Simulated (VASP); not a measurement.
Computed with r2SCAN meta-GGA, VASP's PBE PAW potentials (set 64) (plane waves; VASP).

Input for VASP

File KPOINTS:
```
Automatic
0
gamma
10 6 1
```

### INCAR
```
! general
SYSTEM =Mo(211) slab
PREC   =Normal
ENCUT  =400
LREAL  =.FALSE.
LASPH  =.TRUE.

! electronic loop
EDIFF  =1E-6
NELM   =100
NELMIN =4
ALGO   =Normal
LMAXMIX=4
LMIXTAU=.TRUE.

! smearing
ISMEAR =1
SIGMA  =0.1

! functional
METAGGA=R2SCAN

! output
LWAVE  =.FALSE.
LCHARG =.FALSE.
LORBIT =11
LVHAR  =.TRUE.

! other
LDIPOL =.TRUE.
IDIPOL =3
DIPOL  =0.5 0.5 0.5
```

POSCAR:
```
Mo(211) slab
1
    2.7328635947     0.0000000000     0.0000000000
    0.0000000000     4.4627478774     0.0000000000
    0.0000000000     0.0000000000    24.0448428482
Mo
7
Direct
  0.4822319152   0.5000000000   0.3473078070
  0.8337988856   0.0000000000   0.3922655321
  0.1828731547   0.5000000000   0.4451702485
  0.5000000000   0.0000000000   0.5000000000
  0.8171268453   0.5000000000   0.5548297515
  0.1662011144   0.0000000000   0.6077344679
  0.5177680848   0.5000000000   0.6526921930
```

POTCAR, in this order: Mo_sv (PBE.64 set). Program: vasp_std. Read from the step before: WAVECAR.

What VASP printed:

**OSZICAR**
```
       N       E                     dE             d eps       ncg     rms          rms(c)
DAV:   1    -0.177800148375E+03   -0.17780E+03   -0.99166E-05  3532   0.500E-02    0.166E-02
DAV:   2    -0.177800234524E+03   -0.86149E-04   -0.57155E-04  3752   0.140E-01    0.453E-02
DAV:   3    -0.177800125843E+03    0.10868E-03   -0.27340E-04  3838   0.102E-01    0.438E-03
DAV:   4    -0.177800135257E+03   -0.94147E-05   -0.12745E-05  3128   0.205E-02    0.284E-03
DAV:   5    -0.177800137409E+03   -0.21521E-05   -0.22171E-06  2134   0.117E-02    0.169E-03
DAV:   6    -0.177800137621E+03   -0.21132E-06   -0.70892E-07  1872   0.641E-03
   1 F= -.17780014E+03 E0= -.17779947E+03  d E =-.199027E-02
```

**OUTCAR**
```
------------------------ aborting loop because EDIFF is reached ----------------------------------------
  FORCE on cell =-STRESS in cart. coord.  units (eV):
  Direction    XX          YY          ZZ          XY          YZ          ZX
  --------------------------------------------------------------------------------------
  Total       -5.3347088     -3.7481729     -0.5353151      0.0000000      0.0000000      0.2719191
  in kB      -29.1460059    -20.4780192     -2.9246763      0.0000000      0.0000000      1.4856213
  external PRESSURE =     -17.5162338 kB  Pullay stress =       0.0000000 kB
  volume of cell :      293.25
      direct lattice vectors                 reciprocal lattice vectors
     2.732863595  0.000000000  0.000000000     0.365916543  0.000000000  0.000000000
     0.000000000  4.462747877  0.000000000     0.000000000  0.224077189  0.000000000
     0.000000000  0.000000000 24.044842848     0.000000000  0.000000000  0.041588960
 POSITION                                       TOTAL-FORCE (eV/Angst)
 -----------------------------------------------------------------------------------
      1.31787      2.23137      8.35096        -0.014985      0.000000     -0.013035
      2.27866      0.00000      9.43196        -0.034078     -0.000000     -0.000257
      0.49977      2.23137     10.70405         0.002204     -0.000000      0.023137
      1.36643      0.00000     12.02242         0.000000     -0.000000      0.000000
      2.23310      2.23137     13.34079        -0.002204     -0.000000     -0.023137
      0.45420      0.00000     14.61288         0.034078     -0.000000      0.000257
      1.41499      2.23137     15.69388         0.014985     -0.000000      0.013035
 -----------------------------------------------------------------------------------
    total drift:                                0.000000      0.000000     -0.000000
  FREE ENERGIE OF THE ION-ELECTRON SYSTEM (eV)
  ---------------------------------------------------
  free  energy   TOTEN  =      -177.8001376208 eV

  energy  without entropy=     -177.7981473467  energy(sigma->0) =     -177.79947420

 total charge

# of ion       s       p       d       tot
------------------------------------------
    1        2.392   6.108   3.989  12.490
    2        2.375   6.186   3.879  12.440
    3        2.383   6.211   3.920  12.515
    4        2.369   6.212   3.869  12.450
    5        2.383   6.211   3.920  12.515
    6        2.375   6.186   3.879  12.440
    7        2.392   6.108   3.989  12.490
--------------------------------------------------
tot         16.670  43.223  27.445  87.339
```
(Selected blocks of OUTCAR.)

This is a static run at fixed atomic positions. Its electronic loop converged, but the slab isn't fully relaxed: forces of up to 0.034 eV/Å remain.

The cell is a thin slab with vacuum, built from Mo (bcc): (211) face.
